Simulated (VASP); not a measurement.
All values below come from PBEsol GGA, VASP's PBE PAW potentials (set 64) (plane waves; VASP).

The input files of a VASP run:

File KPOINTS:
```
Automatic mesh
0
Gamma
10 10 10
0 0 0
```

### INCAR
```
ALGO = Normal
EDIFF = 1E-7
ENCUT = 480
GGA = PS
ISIF = 2
ISMEAR = 1
LASPH = T
LCHARG = F
LMAXMIX = 4
LREAL = F
LWAVE = F
NELM = 100
PREC = Accurate
SIGMA = 0.1
SYSTEM = Al3V
```

File POSCAR:
```
Al3V
1
   -1.9053025243     1.9053025243     4.2031811810
    1.9053025243    -1.9053025243     4.2031811810
    1.9053025243     1.9053025243    -4.2031811810
Al V
3 1
Direct
  0.5000000000   0.5000000000   0.0000000000
  0.7500000000   0.2500000000   0.5000000000
  0.2500000000   0.7500000000   0.5000000000
  0.0000000000   0.0000000000   0.0000000000
```

POTCAR, in this order: Al V_sv (PBE.64 set). Program: vasp_std.

Output of the run:

**OUTCAR**
```
 ion  position               nearest neighbor table
   1  0.500  0.500  0.000-   4 2.69   4 2.69   4 2.69   4 2.69   3 2.84   2 2.84   3 2.84   2 2.84
                             3 2.84   3 2.84   2 2.84   2 2.84
   2  0.750  0.250  0.500-   3 2.69   3 2.69   3 2.69   3 2.69   4 2.84   1 2.84   4 2.84   4 2.84
                             1 2.84   1 2.84   4 2.84   1 2.84
   3  0.250  0.750  0.500-   2 2.69   2 2.69   2 2.69   2 2.69   4 2.84   1 2.84   4 2.84   1 2.84
                             4 2.84   4 2.84   1 2.84   1 2.84
   4  0.000  0.000  0.000-   1 2.69   1 2.69   1 2.69   1 2.69   3 2.84   2 2.84   3 2.84   3 2.84
                             2 2.84   2 2.84   3 2.84   2 2.84
  LATTYP: Found a body centered tetragonal cell.
 ALAT       =     3.8106050486
 C/A-ratio  =     2.2060439890
 Subroutine PRICEL returns:
 Original cell was already a primitive cell.
 Subroutine GETGRP returns: Found 16 space group operations
The static configuration has the point symmetry D_4h.
The dynamic configuration has the point symmetry D_4h.
 Subroutine INISYM returns: Found 16 space group operations
 Subroutine IBZKPT returns following result:
 Found    102 irreducible k-points:

 Following reciprocal coordinates:
            Coordinates               Weight
  0.000000  0.000000  0.000000      1.000000
  0.100000  0.000000  0.000000      8.000000
...
```

File OSZICAR:
```
       N       E                     dE             d eps       ncg     rms          rms(c)
DAV:   1     0.112251377827E+03    0.11225E+03   -0.10059E+04  3172   0.129E+03
DAV:   2    -0.198417575810E+02   -0.13209E+03   -0.13097E+03  3102   0.329E+02
DAV:   3    -0.256773330011E+02   -0.58356E+01   -0.57499E+01  4278   0.581E+01
DAV:   4    -0.257273897625E+02   -0.50057E-01   -0.50093E-01  3271   0.677E+00
DAV:   5    -0.257283690595E+02   -0.97930E-03   -0.97863E-03  4377   0.101E+00    0.183E+01
DAV:   6    -0.284110436992E+02   -0.26827E+01   -0.99393E+01  4369   0.643E+01    0.226E+01
DAV:   7    -0.231229771394E+02    0.52881E+01   -0.61314E+01  4169   0.584E+01    0.589E+00
DAV:   8    -0.229675465099E+02    0.15543E+00   -0.25761E+00  3614   0.118E+01    0.795E-01
DAV:   9    -0.229635477488E+02    0.39988E-02   -0.51781E-02  3963   0.168E+00    0.505E-01
DAV:  10    -0.229616271476E+02    0.19206E-02   -0.14623E-02  3907   0.859E-01    0.902E-02
DAV:  11    -0.229615152524E+02    0.11190E-03   -0.99028E-04  3655   0.201E-01    0.262E-02
DAV:  12    -0.229615152684E+02   -0.15983E-07   -0.21491E-05  3886   0.359E-02    0.142E-02
DAV:  13    -0.229615144337E+02    0.83469E-06   -0.16279E-06  3845   0.908E-03    0.447E-03
DAV:  14    -0.229615143115E+02    0.12218E-06   -0.15941E-07  2363   0.386E-03    0.137E-03
DAV:  15    -0.229615142828E+02    0.28692E-07   -0.17980E-08  1922   0.142E-03
   1 F= -.22961514E+02 E0= -.22961465E+02  d E =-.146750E-03
```

OUTCAR:
```
------------------------ aborting loop because EDIFF is reached ----------------------------------------
  FORCE on cell =-STRESS in cart. coord.  units (eV):
  Direction    XX          YY          ZZ          XY          YZ          ZX
  --------------------------------------------------------------------------------------
  Total       -2.4929880     -2.4929880     -2.4075211      0.0000000      0.0000000      0.0000000
  in kB      -65.4432372    -65.4432372    -63.1996537      0.0000000      0.0000000      0.0000000
  external PRESSURE =     -64.6953761 kB  Pullay stress =       0.0000000 kB
  volume of cell :       61.03
      direct lattice vectors                 reciprocal lattice vectors
    -1.905302524  1.905302524  4.203181181     0.000000000  0.262425517  0.118957518
     1.905302524 -1.905302524  4.203181181     0.262425517  0.000000000  0.118957518
     1.905302524  1.905302524 -4.203181181     0.262425517  0.262425517  0.000000000
  FREE ENERGIE OF THE ION-ELECTRON SYSTEM (eV)
  ---------------------------------------------------
  free  energy   TOTEN  =       -22.9615142828 eV

  energy  without entropy=      -22.9613675325  energy(sigma->0) =      -22.96146537
```
(Selected blocks of OUTCAR.)

The structure comes from a computed database's Al3V entry (I4/mmm); how it stands against other phases isn't given here. This cell was strained or had an atom moved on purpose. The run is not spin-polarised, so no magnetic state was tried.
